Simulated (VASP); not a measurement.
```
CELL_PARAMETERS angstrom
      0.00000     2.47843     2.52998
      2.52890     0.00000     2.52998
      2.52890     2.47843     0.00000
ATOMIC_POSITIONS crystal
  Gd 0.00000 0.00000 0.00000
  N  0.48854 0.51146 0.51146
```

The base run (VASP): PBE GGA, plane waves, VASP's PBE PAW potentials (set 64). Settings: 520 eV cut-off, 8×8×8 Γ-centred mesh, Gaussian smearing of 0.050 eV, potentials Gd_3 N.

The 4f electrons are frozen in the core of the lanthanide potential, so 4f levels, which can set the real gap, and their magnetism are missing.

The base run took about 20 core-seconds. Costs are core time on shared hosts, one run each; read them as rough ratios.

Pressures at a finite cut-off, here 520 eV, hold a Pulay part, which wasn't tested here.

```csv
setting,cost over the base run,electronic steps,pressure (GPa)
IVDW = 13,within a factor of 2,13,-7.35
GGA = 91,within a factor of 2,13,-3.61
GGA = RE,within a factor of 2,13,-1.30
base run,reference,13,-3.67
"AGGAC = 0.0, GGA = BO, LUSE_VDW = .TRUE., PARAM1 = 0.1833333333, PARAM2 = 0.22",within a factor of 2,13,-4.68
"GGA removed, LMIXTAU = .TRUE., METAGGA = SCAN",about 5 times,22,-7.19
"GGA removed, LMIXTAU = .TRUE., METAGGA = TPSS",…,…,…
```

**Question.** Fill in the missing entries.

**Answer.** 
- GGA removed, LMIXTAU = .TRUE., METAGGA = TPSS, cost over the base run: about 6 times
- GGA removed, LMIXTAU = .TRUE., METAGGA = TPSS, electronic steps: 25
- GGA removed, LMIXTAU = .TRUE., METAGGA = TPSS, pressure (GPa): -4.43

Left out are runs that failed, have no time on record or changed the cell.

The compound is GdN in the rock salt structure. The cell was not relaxed at this level, it is distorted from the ideal structure.
